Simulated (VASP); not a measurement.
Output of a VASP run:

### OSZICAR
```
...
DAV:   3    -0.370965222030E+02   -0.58954E+02   -0.57616E+02  4341   0.164E+02
DAV:   4    -0.393834739258E+02   -0.22870E+01   -0.22539E+01  3713   0.320E+01
DAV:   5    -0.394502151898E+02   -0.66741E-01   -0.66667E-01  4028   0.559E+00    0.503E+01
DAV:   6    -0.316776210974E+02    0.77726E+01   -0.56795E+01  4490   0.659E+01    0.233E+01
DAV:   7    -0.309368039828E+02    0.74082E+00   -0.67203E+00  4576   0.311E+01    0.152E+01
DAV:   8    -0.308263103911E+02    0.11049E+00   -0.60364E-01  4709   0.870E+00    0.901E-01
DAV:   9    -0.308235427792E+02    0.27676E-02   -0.31413E-02  3676   0.132E+00    0.426E-01
DAV:  10    -0.308221888798E+02    0.13539E-02   -0.55043E-03  4233   0.918E-01    0.127E-01
DAV:  11    -0.308221329184E+02    0.55961E-04   -0.91746E-04  3718   0.226E-01    0.444E-02
DAV:  12    -0.308221292968E+02    0.36216E-05   -0.53632E-05  4358   0.894E-02    0.193E-02
DAV:  13    -0.308221295189E+02   -0.22217E-06   -0.11991E-05  3576   0.255E-02    0.290E-03
DAV:  14    -0.308221293931E+02    0.12584E-06   -0.36450E-07  3461   0.507E-03    0.105E-03
DAV:  15    -0.308221293504E+02    0.42683E-07   -0.26585E-08  2071   0.192E-03
   1 F= -.30822129E+02 E0= -.30822254E+02  d E =-.308221E+02
       N       E                     dE             d eps       ncg     rms          rms(c)
DAV:   1    -0.308289920295E+02   -0.68626E-02   -0.76395E-01  3013   0.684E+00    0.776E-01
DAV:   2    -0.308249693350E+02    0.40227E-02   -0.23388E-02  4050   0.141E+00    0.461E-01
DAV:   3    -0.308226135800E+02    0.23558E-02   -0.39339E-03  3983   0.509E-01    0.129E-01
DAV:   4    -0.308225719709E+02    0.41609E-04   -0.71991E-04  3674   0.207E-01    0.373E-02
DAV:   5    -0.308225671205E+02    0.48504E-05   -0.41863E-05  3899   0.633E-02    0.134E-02
DAV:   6    -0.308225667565E+02    0.36401E-06   -0.44925E-06  3896   0.173E-02    0.499E-03
DAV:   7    -0.308225668766E+02   -0.12011E-06   -0.28021E-07  2513   0.459E-03    0.215E-03
DAV:   8    -0.308225669176E+02   -0.41054E-07   -0.47135E-08  1833   0.202E-03
   2 F= -.30822567E+02 E0= -.30822510E+02  d E =-.437567E-03
       N       E                     dE             d eps       ncg     rms          rms(c)
DAV:   1    -0.308250703027E+02   -0.25034E-02   -0.16248E-01  3006   0.316E+00    0.357E-01
DAV:   2    -0.308242267068E+02    0.84360E-03   -0.49679E-03  4043   0.652E-01    0.212E-01
DAV:   3    -0.308237292389E+02    0.49747E-03   -0.82762E-04  3988   0.233E-01    0.602E-02
DAV:   4    -0.308237189361E+02    0.10303E-04   -0.15172E-04  3750   0.962E-02    0.178E-02
DAV:   5    -0.308237177633E+02    0.11727E-05   -0.91028E-06  3914   0.305E-02    0.663E-03
DAV:   6    -0.308237176686E+02    0.94680E-07   -0.94546E-07  3669   0.791E-03
   3 F= -.30823718E+02 E0= -.30823745E+02  d E =-.158832E-02
       N       E                     dE             d eps       ncg     rms          rms(c)
DAV:   1    -0.308242916447E+02   -0.57388E-03   -0.22256E-01  3004   0.369E+00    0.188E-01
DAV:   2    -0.308243707042E+02   -0.79060E-04   -0.44623E-03  3982   0.603E-01    0.117E-01
DAV:   3    -0.308242811555E+02    0.89549E-04   -0.12259E-04  3990   0.836E-02    0.605E-02
DAV:   4    -0.308242617565E+02    0.19399E-04   -0.34249E-05  3859   0.443E-02    0.135E-02
DAV:   5    -0.308242618373E+02   -0.80827E-07   -0.26668E-06  3844   0.150E-02    0.363E-03
DAV:   6    -0.308242618524E+02   -0.15093E-07   -0.67284E-08  1672   0.229E-03
   4 F= -.30824262E+02 E0= -.30824290E+02  d E =-.544184E-03
```

OUTCAR:
```
------------------------ aborting loop because EDIFF is reached ----------------------------------------
  FORCE on cell =-STRESS in cart. coord.  units (eV):
  Direction    XX          YY          ZZ          XY          YZ          ZX
  --------------------------------------------------------------------------------------
  Total        3.6189589      3.6189589      3.6254918      0.0000000      0.0000000      0.0000000
  in kB       91.0204341     91.0204341     91.1847412      0.0000000      0.0000000      0.0000000
  external PRESSURE =      91.0752031 kB  Pullay stress =       0.0000000 kB
  volume of cell :       63.70
      direct lattice vectors                 reciprocal lattice vectors
     4.474366445  0.000000000  0.000000000     0.223495329  0.000000000  0.000000000
    -0.000000000  4.474366445  0.000000000    -0.000000000  0.223495329  0.000000000
     0.000000000  0.000000000  3.181941832     0.000000000  0.000000000  0.314273501
  FREE ENERGIE OF THE ION-ELECTRON SYSTEM (eV)
  ---------------------------------------------------
  free  energy   TOTEN  =       -30.8242618524 eV

  energy  without entropy=      -30.8243466177  energy(sigma->0) =      -30.82429011

 reached required accuracy - stopping structural energy minimisation
```
(Selected blocks of OUTCAR.)

**POSCAR**
```
IrO2
1
    4.4841257159     0.0000000000     0.0000000000
    0.0000000000     4.4841257159     0.0000000000
    0.0000000000     0.0000000000     3.1681065203
Ir O
2 4
Direct
  0.0000000000   0.0000000000   0.0000000000
  0.5000000000   0.5000000000   0.5000000000
  0.3086836216   0.3086836216   0.0000000000
  0.8086836216   0.1913163784   0.5000000000
  0.1913163784   0.8086836216   0.5000000000
  0.6913163784   0.6913163784   0.0000000000
```

**Question.** Write an INCAR and KPOINTS that could have produced this output.

**Answer.** One answer among several that fit: the input of the run itself, optB88-vdW, plane waves, VASP's PBE PAW potentials (set 64).

### INCAR
```
SYSTEM=IrO2
PREC=Accurate; ENCUT=520; LREAL=F
LASPH=T
EDIFF=1E-7; NELM=100; ALGO=Normal
LMAXMIX=6
ISMEAR=1; SIGMA=0.1
GGA=BO; LUSE_VDW=T; AGGAC=0.0
PARAM1=0.1833333333; PARAM2=0.22
IBRION=2; NSW=30; ISIF=4
EDIFFG=-0.01
LWAVE=F; LCHARG=F
```

### KPOINTS
```
Automatic mesh
0
Gamma
7 7 10
0 0 0
```

POTCAR, in this order: Ir O (PBE.64 set). Program: vasp_std.

The compound is IrO2 in the rutile structure. This cell is one point of a volume scan, at 0.97 of the reference volume. Symmetry was kept, so distortions that lower it aren't found.
